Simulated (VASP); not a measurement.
Output of a VASP run:

### OSZICAR
```
...
DAV:   3    -0.402782460912E+02    0.33401E-01   -0.12195E-01  2184   0.187E+00    0.302E-01
DAV:   4    -0.402782116645E+02    0.34427E-04   -0.67101E-03  2216   0.692E-01    0.300E-01
DAV:   5    -0.402777603198E+02    0.45134E-03   -0.16631E-03  2136   0.381E-01    0.197E-01
DAV:   6    -0.402776389165E+02    0.12140E-03   -0.68504E-04  2168   0.192E-01    0.134E-01
DAV:   7    -0.402775755866E+02    0.63330E-04   -0.35937E-04  2184   0.110E-01    0.560E-02
DAV:   8    -0.402775474324E+02    0.28154E-04   -0.10544E-04  2096   0.695E-02    0.135E-02
DAV:   9    -0.402775485408E+02   -0.11084E-05   -0.84777E-06  1112   0.172E-02
   4 F= -.40277549E+02 E0= -.40276953E+02  d E =-.195089E-02
       N       E                     dE             d eps       ncg     rms          rms(c)
DAV:   1    -0.402772587142E+02    0.28872E-03   -0.10246E+00  2016   0.391E+00    0.185E-01
DAV:   2    -0.403006798175E+02   -0.23421E-01   -0.96998E-02  2120   0.169E+00    0.180E+00
DAV:   3    -0.402784471686E+02    0.22233E-01   -0.68141E-02  2192   0.150E+00    0.174E-01
DAV:   4    -0.402786563601E+02   -0.20919E-03   -0.30291E-03  2160   0.423E-01    0.209E-01
DAV:   5    -0.402783900226E+02    0.26634E-03   -0.87986E-04  2096   0.267E-01    0.101E-01
DAV:   6    -0.402783857819E+02    0.42407E-05   -0.41412E-04  2216   0.151E-01    0.840E-02
DAV:   7    -0.402783644541E+02    0.21328E-04   -0.20190E-04  2136   0.104E-01    0.544E-02
DAV:   8    -0.402783371683E+02    0.27286E-04   -0.74956E-05  1512   0.572E-02    0.940E-03
DAV:   9    -0.402783380169E+02   -0.84853E-06   -0.93941E-06  1072   0.154E-02
   5 F= -.40278338E+02 E0= -.40277853E+02  d E =-.274037E-02
       N       E                     dE             d eps       ncg     rms          rms(c)
DAV:   1    -0.402785215537E+02   -0.18439E-03   -0.20285E-01  2016   0.177E+00    0.739E-02
DAV:   2    -0.402816095450E+02   -0.30880E-02   -0.13741E-02  2160   0.636E-01    0.636E-01
DAV:   3    -0.402787803457E+02    0.28292E-02   -0.10431E-02  2184   0.575E-01    0.648E-02
DAV:   4    -0.402788084381E+02   -0.28092E-04   -0.59612E-04  2152   0.208E-01    0.920E-02
DAV:   5    -0.402787525308E+02    0.55907E-04   -0.97275E-05  2032   0.897E-02    0.412E-02
DAV:   6    -0.402787602235E+02   -0.76928E-05   -0.11271E-04  1944   0.776E-02    0.470E-02
DAV:   7    -0.402787485396E+02    0.11684E-04   -0.76951E-05  1496   0.661E-02    0.235E-02
DAV:   8    -0.402787447517E+02    0.37879E-05   -0.14096E-05  1064   0.263E-02
   6 F= -.40278745E+02 E0= -.40278184E+02  d E =-.406735E-03
       N       E                     dE             d eps       ncg     rms          rms(c)
DAV:   1    -0.402779952212E+02    0.75332E-03   -0.96758E-01  2016   0.388E+00    0.160E-01
DAV:   2    -0.402879639720E+02   -0.99688E-02   -0.46759E-02  2144   0.119E+00    0.111E+00
DAV:   3    -0.402793503739E+02    0.86136E-02   -0.33792E-02  2168   0.105E+00    0.152E-01
DAV:   4    -0.402794105630E+02   -0.60189E-04   -0.31217E-03  2160   0.477E-01    0.211E-01
DAV:   5    -0.402791371328E+02    0.27343E-03   -0.45090E-04  2144   0.192E-01    0.101E-01
DAV:   6    -0.402791638054E+02   -0.26673E-04   -0.57760E-04  2224   0.173E-01    0.109E-01
DAV:   7    -0.402790929454E+02    0.70860E-04   -0.40065E-04  2144   0.148E-01    0.467E-02
DAV:   8    -0.402790768907E+02    0.16055E-04   -0.53793E-05  1360   0.551E-02    0.122E-02
DAV:   9    -0.402790768807E+02    0.99881E-08   -0.61295E-06  1088   0.148E-02
   7 F= -.40279077E+02 E0= -.40278340E+02  d E =-.738864E-03
```

**OUTCAR**
```
------------------------ aborting loop because EDIFF is reached ----------------------------------------
  FORCE on cell =-STRESS in cart. coord.  units (eV):
  Direction    XX          YY          ZZ          XY          YZ          ZX
  --------------------------------------------------------------------------------------
  Total       -2.7475273     -2.7475273     -0.8282962      0.0000000      0.0000000      0.0000000
  in kB      -18.2792389    -18.2792389     -5.5106368      0.0000000      0.0000000      0.0000000
  external PRESSURE =     -14.0230382 kB  Pullay stress =       0.0000000 kB
  volume of cell :      240.82
      direct lattice vectors                 reciprocal lattice vectors
     2.788208367  0.000000000  0.000000000     0.358653253  0.000000000  0.000000000
     0.000000000  2.788208367  0.000000000     0.000000000  0.358653253  0.000000000
     0.000000000  0.000000000 30.977333563     0.000000000  0.000000000  0.032281668
 POSITION                                       TOTAL-FORCE (eV/Angst)
 -----------------------------------------------------------------------------------
      0.00000      1.39410      8.61155        -0.000000     -0.000000      0.011069
      1.39410      0.00000     10.55730        -0.000000     -0.000000      0.010022
      0.00000      1.39410     12.52189        -0.000000     -0.000000      0.027844
      1.39410      0.00000     14.50167        -0.000000     -0.000000      0.008620
      0.00000      1.39410     16.47567         0.000000     -0.000000     -0.008620
      1.39410      0.00000     18.45544        -0.000000     -0.000000     -0.027844
      0.00000      1.39410     20.42003        -0.000000      0.000000     -0.010022
      1.39410      0.00000     22.36579        -0.000000     -0.000000     -0.011069
 -----------------------------------------------------------------------------------
    total drift:                                0.000000      0.000000     -0.000000
  FREE ENERGIE OF THE ION-ELECTRON SYSTEM (eV)
  ---------------------------------------------------
  free  energy   TOTEN  =       -40.2790768807 eV

  energy  without entropy=      -40.2768664006  energy(sigma->0) =      -40.27834005

 reached required accuracy - stopping structural energy minimisation
```
(Selected blocks of OUTCAR.)

File POSCAR:
```
Pd(100) slab
1
    2.7882083665    -0.0000000000    -0.0000000000
   -0.0000000000     2.7882083665     0.0000000000
    0.0000000000     0.0000000000    30.9773335631
Pd
8
Direct
  0.0000000000   0.5000000000   0.2772410000
  0.5000000000   0.0000000000   0.3408870000
  0.0000000000   0.5000000000   0.4045320000
  0.5000000000   0.0000000000   0.4681770000
  0.0000000000   0.5000000000   0.5318230000
  0.5000000000   0.0000000000   0.5954680000
  0.0000000000   0.5000000000   0.6591130000
  0.5000000000   0.0000000000   0.7227590000
```

Task: Write an INCAR and KPOINTS that could have produced this output.

Result: Several could match; the one computed here: the input of the run itself, PBE GGA, plane waves, VASP's PBE PAW potentials (set 64).

KPOINTS:
```
Automatic mesh
0
Gamma
10 10 1
0 0 0
```

INCAR:
```
! general
SYSTEM  = Pd(100) slab
PREC    = Normal
ENCUT   = 400
LREAL   = .FALSE.
LASPH   = .TRUE.

! electronic loop
EDIFF   = 1E-5
NELM    = 100
NELMIN  = 4
ALGO    = Normal
LMAXMIX = 4

! smearing
ISMEAR  = 1
SIGMA   = 0.1

! functional
GGA     = PE

! ions
IBRION  = 2
NSW     = 50
ISIF    = 2
EDIFFG  = -0.03

! output
LWAVE   = .TRUE.
LCHARG  = .FALSE.

! other
LDIPOL  = .TRUE.
IDIPOL  = 3
DIPOL   = 0.5 0.5 0.5
```

POTCAR, in this order: Pd (PBE.64 set). Program: vasp_std.

The cell is a thin slab with vacuum, built from Pd (fcc): (100) face.
